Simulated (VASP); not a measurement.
# CuSnRh (a cell with a defect) in VASP: single point with r2SCAN

Aim: the single point of CuSnRh (a cell with a defect) with r2SCAN.

Program: VASP 6.6.1. These are calculated values, not measurements. Logs are shortened: lines on timing, memory, paths and dates and some standing lists are left out, and cuts for length are marked.

## 1. The crystal as given

The cell holds a defect, 3 atoms: a = 4.335 Å, b = 4.245 Å, c = 4.184 Å, α = 63.11°, β = 62.09°, γ = 59.57°.

The cell was built by a generator and needn't be a form met in nature.

## 2. Single point, r2SCAN

POSCAR reads:

```
CuSnRh
1.0
   -0.0811400000      2.9967080000      3.1308250000
    2.8940740000     -0.0556130000      3.1052980000
    2.9188580000      2.9959660000     -0.0803970000
Rh Sn Cu
1 1 1
Direct
    0.7282040000      0.7592370000      0.7317110000
    0.5206950000      0.5272780000      0.4803190000
    0.9903930000      0.9862180000      0.0260590000
```

INCAR.step1 reads:

```
ALGO = Normal ; EDIFF = 1E-4
ENCUT = 520 ; GGA = PE
ISMEAR = -5 ; LASPH = T
LCHARG = F ; LMAXMIX = 4
LREAL = F ; LWAVE = T
NBANDS = 27 ; NELM = 60
PREC = Accurate ; SIGMA = 0.1
```

INCAR.step2 reads:

```
ALGO = Normal ; EDIFF = 1E-7
ENCUT = 520 ; ISIF = 2
ISMEAR = -1 ; ISTART = 1
LASPH = T ; LCHARG = F
LMAXMIX = 4 ; LMIXTAU = T
LORBIT = 11 ; LREAL = F
LWAVE = F ; METAGGA = R2SCAN
NBANDS = 27 ; NELM = 60
PREC = Accurate ; SIGMA = 0.1
```

KPOINTS reads:

```
Automatic mesh
0
Gamma
  5 5 5
  0.5 0.5 0
```

Potentials or basis: VASP PAW PBE potentials, release 64 (Rh_pv, Sn_d, Cu).

Run with:

```bash
$ cat potpaw_PBE.64/Rh_pv/POTCAR potpaw_PBE.64/Sn_d/POTCAR potpaw_PBE.64/Cu/POTCAR > POTCAR
$ cp INCAR.step1 INCAR
$ mpirun -np 1 vasp_std > vasp.out
$ cp INCAR.step2 INCAR
$ mpirun -np 1 vasp_std > vasp.out
```

OUTCAR:

```text
EDIFF = 1E-7
   ENCUT = 520
   ISIF = 2
   ISMEAR = -1
   ISTART = 1
   LASPH = T
   LORBIT = 11
   LREAL = F
   METAGGA = R2SCAN
   NELM = 60
   PREC = Accurate

 ion  position               nearest neighbor table
   1  0.728  0.759  0.732-   2 2.37   3 2.52   3 2.63   2 2.66   3 2.69   2 2.71   3 2.73   2 2.83

   2  0.521  0.527  0.480-   1 2.37   1 2.66   1 2.71   1 2.83   3 2.93   3 2.94   3 2.98   3 2.98
                             3 3.08
   3  0.990  0.986  0.026-   1 2.52   1 2.63   1 2.69   1 2.73   2 2.93   2 2.94   2 2.98   2 2.98
                             2 3.08

  Warning from LATTYP: Got some problem with cell dimensions!
  Tried to take original basis but could not verify dimensions!
  LATTYP: Found a triclinic cell.
 ALAT       =     4.1835401247
 B/A-ratio  =     1.4091637480
 C/A-ratio  =     1.0544915769
 COS(alpha) =     0.0119793489
 COS(beta)  =     0.5131681795
 COS(gamma) =     0.6910555348

  Lattice vectors:

 A1 = (   2.9188580000,   2.9959660000,  -0.0803970000)
 A2 = (   5.8940720000,  -0.0563550000,  -0.1059240000)
 A3 = (   0.0247840000,   3.0515790000,  -3.1856950000)

Analysis of symmetry for initial positions (statically):
=====================================================================
 Subroutine PRICEL returns:
 Original cell was already a primitive cell.

 Routine SETGRP: Setting up the symmetry group for a
 triclinic supercell.

 Subroutine GETGRP returns: Found  1 space group operations
 (whereof  1 operations were pure point group operations)
 out of a pool of  2 trial point group operations.

The static configuration has the point symmetry C_1 .

Analysis of symmetry for dynamics (positions and initial velocities):
=====================================================================
 Subroutine PRICEL returns:
 Original cell was already a primitive cell.

 Routine SETGRP: Setting up the symmetry group for a
 triclinic supercell.

 Subroutine GETGRP returns: Found  1 space group operations
 (whereof  1 operations were pure point group operations)
 out of a pool of  2 trial point group operations.

The dynamic configuration has the point symmetry C_1 .

 Subroutine INISYM returns: Found  1 space group operations
 (whereof  1 operations are pure point group operations),
 and found     1 'primitive' translations

----------------------------------------------------------------------------------------

                                     Primitive cell

[... 98 lines left out ...]
   ISIF   =      2    stress and relaxation
   ISYM   =      2    0-nonsym 1-usesym 2-fastsym
   POTIM  = 0.5000    time-step for ionic-motion
   TEBEG  =    0.0;   TEEND  =   0.0 temperature during run
   PSTRESS=    0.0 pullay stress
   NELECT =      40.0000    total number of electrons
   NUPDOWN=      -1.0000    fix difference up-down
   EMIN   =  10.00;   EMAX   =-10.00  energy-range for DOS
   EFERMI =   0.00;   METHOD = LEGACY
   ISMEAR =    -1;   SIGMA  =   0.10  broadening in eV -4-tet -1-fermi 0-gaus
   EFERMI_NEDOS =   21; number of points for ismear=-14 and -15
   IALGO  =     38    algorithm
   IMIX   =      4    mixing-type and parameters
     AMIX     =   0.40;   BMIX     =  1.00
     AMIX_MAG =   1.60;   BMIX_MAG =  1.00
  volume/ion in A,a.u.               =      18.76       126.57
  Fermi-wavevector in a.u.,A,eV,Ry     =   1.461082  2.761045 29.045186  2.134761
  Thomas-Fermi vector in A             =   2.577456
   LORBIT       =     11    0 simple, 1 ext, 2 COOP (PROOUT), +10 PAW based schemes
   METAGGA = R2SCAN    functional components
   LHFCALC =     F    Hartree Fock is set to
   AEXX    =    0.0000 exact exchange contribution
   IVDW    =     0    specifies the selected vdW correction
   LEPSILON=     F    determine dielectric tensor
   LRPA    =     F    only Hartree local field effects (RPA)
 non-spin polarized calculation
  energy-cutoff  :      520.00
  volume of cell :       56.27
 maximum number of plane-waves:      1530
   NGX = 17   NGY = 15   NGZ = 15

 number of electron      40.0000001 magnetization

 Free energy of the ion-electron system (eV)
  ---------------------------------------------------
  ext. energy  EPLUGINS =         0.00000000
  ---------------------------------------------------
  free energy    TOTEN  =       -59.63702630 eV

  energy without entropy =      -59.58657729  energy(sigma->0) =      -59.61180180

 E-fermi :   7.6119     XC(G=0): -12.2297

 val. band max:        7.5120970742   @ k =  -0.3000   0.5000   0.4000
 cond. band min:       7.6140642119   @ k =  -0.1000   0.3000   0.4000
 fundamental gap:      0.1019671377
 Fermi energy:         7.6119276897

 k-point     1 :       0.1000    0.1000    0.0000
  band No.  band energies     occupation
      1     -39.8726      2.00000
      2     -39.7256      2.00000
      3     -39.6223      2.00000
      4     -14.2225      2.00000
      5     -14.1896      2.00000
      6     -14.1840      2.00000
[... 709 lines left out ...]
     26      16.6413      0.00000
     27      17.5530      0.00000

 [... further k-points ...]

------------------------ aborting loop because EDIFF is reached ----------------------------------------

  FORCE on cell =-STRESS in cart. coord.  units (eV):
  Direction    XX          YY          ZZ          XY          YZ          ZX
  --------------------------------------------------------------------------------------
  -------------------------------------------------------------------------------------
  Total        0.2139790     -0.1866054     -0.3985288      3.0854896      1.5036699      1.7377290
  in kB        6.0928583     -5.3134217    -11.3477486     87.8565354     42.8156453     49.4802674
  external PRESSURE =      -3.5227707 kB  Pullay stress =       0.0000000 kB

 VOLUME and BASIS-vectors are now :
 -----------------------------------------------------------------------------
  energy-cutoff  :      520.00
  volume of cell :       56.27
      direct lattice vectors                 reciprocal lattice vectors
    -0.081140000  2.996708000  3.130825000    -0.165261159  0.165220331  0.156978951
     2.894074000 -0.055613000  3.105298000     0.170981571 -0.162293464  0.159772445
     2.918858000  2.995966000 -0.080397000     0.168475956  0.165508316 -0.154052033

 POSITION                                       TOTAL-FORCE (eV/Angst)
 -----------------------------------------------------------------------------------
      4.27396      4.33217      4.57871         1.591825      1.967803      1.689707
      2.88572      2.97007      3.22894        -1.436732     -1.697802     -2.117673
      2.84989      2.99114      6.16115        -0.155092     -0.270001      0.427966
 -----------------------------------------------------------------------------------
    total drift:                               -0.007359      0.004232     -0.002014

  FREE ENERGIE OF THE ION-ELECTRON SYSTEM (eV)
  ---------------------------------------------------
  free  energy   TOTEN  =       -59.6370262998 eV

  energy  without entropy=      -59.5865772948  energy(sigma->0) =      -59.61180180

 total charge

# of ion       s       p       d       tot
------------------------------------------
    1        0.407   6.214   7.384  14.006
    2        1.119   1.213  10.063  12.395
    3        0.423   0.283   9.220   9.927
--------------------------------------------------
tot          1.949   7.711  26.667  36.328
```

OUTCAR.step1:

```text
EDIFF = 1E-4
   ENCUT = 520
   GGA = PE
   ISMEAR = -5
   LASPH = T
[... 957 lines left out ...]
      4.27396      4.33217      4.57871         1.606422      2.001373      1.685608
      2.88572      2.97007      3.22894        -1.443901     -1.703621     -2.147374
      2.84989      2.99114      6.16115        -0.162522     -0.297752      0.461766
 -----------------------------------------------------------------------------------
    total drift:                               -0.000853      0.000165     -0.001601

  FREE ENERGIE OF THE ION-ELECTRON SYSTEM (eV)
  ---------------------------------------------------
  free  energy   TOTEN  =       -14.7501008393 eV

  energy  without entropy=      -14.7501008393  energy(sigma->0) =      -14.75010084
```

Wall time 1.9 min (1 thread of Intel Xeon 6975P-C (Granite Rapids), shared host); peak memory 0.26 GiB.

Results:

- Free energy: -59.6370 eV
- Pressure: -0.4 GPa
- Largest force: 3.071 eV/Å
- Band gap on the k mesh: none (metal or under the smearing width)
- Valence electrons inside the program's atomic spheres: Rh 14.01; Sn 12.39; Cu 9.93

Forces on the atoms (eV/Å):
```
Rh   1.592  1.968  1.690
Sn  -1.437 -1.698 -2.118
Cu  -0.155 -0.270  0.428
```

Stress tensor (GPa, compression positive):
```
 0.61  8.79  4.95
 8.79 -0.53  4.28
 4.95  4.28 -1.13
```

Levels at points of the mesh, in eV from the Fermi level:
| k point | band 18 | band 19 | band 20 | band 21 | band 22 | band 23 |
| --- | --- | --- | --- | --- | --- | --- |
| (0.50, 0.50, 0.00) | -1.67 | -1.30 | -0.73 | -0.52 | 0.03 | 3.79 |

Caveat: the PAW data sets were made with another functional, which shifts forces and pressure a little; tetrahedron occupations give inexact forces and stress in metals.
